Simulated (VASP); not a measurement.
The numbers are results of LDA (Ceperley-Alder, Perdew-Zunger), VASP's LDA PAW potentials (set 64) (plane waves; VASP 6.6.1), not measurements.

Input for VASP

INCAR:
```
! general
SYSTEM   =  ScAl3
PREC     =  Accurate
ENCUT    =  400
LREAL    =  .False.   ! projection in real space or not
LASPH    =  .True.   ! aspherical one-centre terms
ICHARG   =  11   ! fixed density

! electronic loop
EDIFF    =  1E-7   ! SCF stop (eV)
NELM     =  100   ! most electronic steps
ALGO     =  Normal   ! blocked Davidson
LMAXMIX  =  4   ! l cut-off of mixed one-centre charges

! smearing
ISMEAR   =  0   ! Gaussian
SIGMA    =  0.05

! output
LWAVE    =  .False.
LCHARG   =  .False.
LORBIT   =  11   ! lm-projected
```

**POSCAR**
```
ScAl3
1.0
  4.0334884858   0.0000000000   0.0000000000
  0.0000000000   4.0334884858   0.0000000000
  0.0000000000   0.0000000000   4.0334884858
Sc Al
1 3
Cart
  0.0000000000   0.0000000000   0.0000000000
  2.0167442429   0.0000000000   2.0167442429
  0.0000000000   2.0167442429   2.0167442429
  2.0167442429   2.0167442429   0.0000000000
```

KPOINTS:
```
k-points along high-symmetry lines
15
Line-mode
Reciprocal
  0.000000   0.000000   0.000000 ! GAMMA
  0.000000   0.500000   0.000000 ! X

  0.000000   0.500000   0.000000 ! X
  0.500000   0.500000   0.000000 ! M

  0.500000   0.500000   0.000000 ! M
  0.000000   0.000000   0.000000 ! GAMMA

  0.000000   0.000000   0.000000 ! GAMMA
  0.500000   0.500000   0.500000 ! R

  0.500000   0.500000   0.500000 ! R
  0.000000   0.500000   0.000000 ! X

  0.500000   0.500000   0.500000 ! R
  0.500000   0.500000   0.000000 ! M
```

POTCAR, in this order: Sc_sv Al (LDA.64 set). Program: vasp_std. Read from the step before: CHGCAR.

What VASP printed:

OUTCAR:
```
 ion  position               nearest neighbor table
   1  0.000  0.000  0.000-   2 2.85   3 2.85   4 2.85   2 2.85   3 2.85   3 2.85   4 2.85   3 2.85
                             2 2.85   4 2.85   2 2.85   4 2.85
   2  0.500  0.000  0.500-   1 2.85   3 2.85   4 2.85   1 2.85   4 2.85   3 2.85   4 2.85   4 2.85
                             1 2.85   3 2.85   1 2.85   3 2.85
   3  0.000  0.500  0.500-   1 2.85   2 2.85   4 2.85   1 2.85   4 2.85   1 2.85   2 2.85   1 2.85
                             2 2.85   4 2.85   4 2.85   2 2.85
   4  0.500  0.500  0.000-   1 2.85   2 2.85   3 2.85   2 2.85   3 2.85   1 2.85   2 2.85   2 2.85
                             1 2.85   3 2.85   3 2.85   1 2.85
  LATTYP: Found a simple cubic cell.
 ALAT       =     4.0334884858
 Subroutine PRICEL returns:
 Original cell was already a primitive cell.
 Subroutine GETGRP returns: Found 48 space group operations
The static configuration has the point symmetry O_h .
The dynamic configuration has the point symmetry O_h .
 Subroutine INISYM returns: Found 48 space group operations
   k-points           NKPTS =     90   k-points in BZ     NKDIM =     90   number of bands    NBANDS=     14
   number of dos      NEDOS =    301   number of ions     NIONS =      4
   total plane-waves  NPLWV =  21952
   dimension x,y,z NGX =    28 NGY =   28 NGZ =   28
   dimension x,y,z NGXF=    56 NGYF=   56 NGZF=   56
   ions per type =               1   3
   PREC   = accura    normal or accurate (medium, high low for compatibility)
   ISTART =      0    job   : 0-new  1-cont  2-samecut
   ICHARG =     11    charge: 1-file 2-atom 10-const
   ISPIN  =      1    spin polarized calculation?
   LNONCOLLINEAR =      F non collinear calculations
   LSORBIT =      F    spin-orbit coupling
   INIWAV =      1    electr: 0-lowe 1-rand  2-diag
   ENCUT  =  400.0 eV  29.40 Ry    5.42 a.u.   6.58  6.58  6.58*2*pi/ulx,y,z
   NELM   =    100;   NELMIN=  2; NELMDL= -5     # of ELM steps
   EDIFF  = 0.1E-06   stopping-criterion for ELM
   LREAL  =      F    real-space projection
   NLSPLINE    = F    spline interpolate recip. space projectors
   LMAXMIX     =    4 max onsite mixed and CHGCAR
   VOSKOWN=      0    Vosko Wilk Nusair interpolation
   EDIFFG = 0.1E-05   stopping-criterion for IOM
   NSW    =      0    number of steps for IOM
   NBLOCK =      1;   KBLOCK =      1    inner block; outer block
   IBRION =     -1    ionic relax: 0-MD 1-quasi-New 2-CG
   NFREE  =      0    steps in history (QN), initial steepest desc. (CG)
   ISIF   =      2    stress and relaxation
   ISYM   =      2    0-nonsym 1-usesym 2-fastsym
   TEIN   =    0.0    initial temperature
   TEBEG  =    0.0;   TEEND  =   0.0 temperature during run
   SMASS  =  -3.00    Nose mass-parameter (am)
   PSTRESS=    0.0 pullay stress
   NELECT =      20.0000    total number of electrons
   EFERMI =   0.00;   METHOD = LEGACY
   ISMEAR =     0;   SIGMA  =   0.05  broadening in eV -4-tet -1-fermi 0-gaus
   IALGO  =     38    algorithm
   LDIAG  =      T    sub-space diagonalisation (order eigenvalues)
   IMIX   =      4    mixing-type and parameters
     AMIX     =   0.40;   BMIX     =  1.00
     AMIX_MAG =   1.60;   BMIX_MAG =  1.00
     AMIN     =   0.10
   GGA     = CA    functional components
   VOSKOWN =     0    Vosko Wilk Nusair interpolation
   LHFCALC =     F    Hartree Fock is set to
   LHFONE  =     F    Hartree Fock one center treatment
   AEXX    =    0.0000 exact exchange contribution
   IVDW    =     0    specifies the selected vdW correction
   LEPSILON=     F    determine dielectric tensor
   LRPA    =     F    only Hartree local field effects (RPA)
  energy-cutoff  :      400.00
  volume of cell :       65.62
      direct lattice vectors                 reciprocal lattice vectors
     4.033488486  0.000000000  0.000000000     0.247924347  0.000000000  0.000000000
     0.000000000  4.033488486  0.000000000     0.000000000  0.247924347  0.000000000
     0.000000000  0.000000000  4.033488486     0.000000000  0.000000000  0.247924347
 k-point     1 :   0.0000 0.0000 0.0000  plane waves:    1213
 k-point     2 :   0.0000 0.0357 0.0000  plane waves:    1209
 k-point     3 :   0.0000 0.0714 0.0000  plane waves:    1205
 k-point     4 :   0.0000 0.1071 0.0000  plane waves:    1205
...
```

OSZICAR:
```
       N       E                     dE             d eps       ncg     rms          rms(c)
DAV:   1     0.992413292198E+02    0.99241E+02   -0.74100E+03  2584   0.108E+03
DAV:   2    -0.146162044072E+02   -0.11386E+03   -0.11195E+03  2658   0.344E+02
DAV:   3    -0.214047141169E+02   -0.67885E+01   -0.64573E+01  4048   0.673E+01
DAV:   4    -0.215128250198E+02   -0.10811E+00   -0.10784E+00  3398   0.857E+00
DAV:   5    -0.215153352476E+02   -0.25102E-02   -0.25091E-02  3628   0.126E+00
DAV:   6    -0.215153807742E+02   -0.45527E-04   -0.45525E-04  3530   0.230E-01
DAV:   7    -0.215153816503E+02   -0.87610E-06   -0.87610E-06  3620   0.227E-02
DAV:   8    -0.215153816593E+02   -0.90040E-08   -0.90236E-08  2306   0.341E-03
   1 F= -.21515382E+02 E0= -.21514779E+02  d E =-.120438E-02
```

File OUTCAR:
```
 val. band max:        7.2161381483   @ k =   0.5000   0.5000   0.1071

 cond. band min:       7.2404955722   @ k =   0.3214   0.3214   0.0000



 k-point     1 :       0.0000    0.0000    0.0000
  band No.  band energies     occupation
      1     -40.8165      2.00000
      2     -19.8836      2.00000
      3     -19.8836      2.00000
      4     -19.8836      2.00000
      5      -2.7751      2.00000
      6       4.7388      2.00000
      7       4.7388      2.00000
      8       5.6282      2.00000
      9       5.6282      2.00000
     10       5.6282      2.00000
     11       8.7118      0.00000
     12       8.7162      0.00000
     13       8.7162      0.00000
     14       8.7162      0.00000

 k-point     2 :       0.0000    0.0357    0.0000
  band No.  band energies     occupation
      1     -40.8164      2.00000
      2     -19.8841      2.00000
      3     -19.8835      2.00000
      4     -19.8835      2.00000
      5      -2.7629      2.00000
      6       4.5991      2.00000
      7       4.7482      2.00000
      8       5.6290      2.00000
      9       5.6290      2.00000
     10       5.7317      2.00000
     11       8.7095      0.00000
     12       8.7095      0.00000
     13       8.7201      0.00000
     14       8.7668      0.00000

 k-point     3 :       0.0000    0.0714    0.0000
  band No.  band energies     occupation
      1     -40.8163      2.00000
      2     -19.8856      2.00000
      3     -19.8834      2.00000
      4     -19.8834      2.00000
      5      -2.7264      2.00000
      6       4.2868      2.00000
      7       4.7761      2.00000
      8       5.6311      2.00000
      9       5.6311      2.00000
     10       5.9411      2.00000
     11       8.6906      0.00000
     12       8.6906      0.00000
     13       8.7318      0.00000
     14       8.9243      0.00000

 k-point     4 :       0.0000    0.1071    0.0000
  band No.  band energies     occupation
      1     -40.8162      2.00000
...
```

The density is held fixed in this step, so its total energy and stress have no physical meaning. ScAl3 is a metal here: the printed valence band maximum and conduction band minimum are only the sampled levels on either side of the Fermi level, and their distance is no band gap.

The structure comes from a computed database's ScAl3 entry (Pm-3m); how it stands against other phases isn't given here. It was relaxed first.
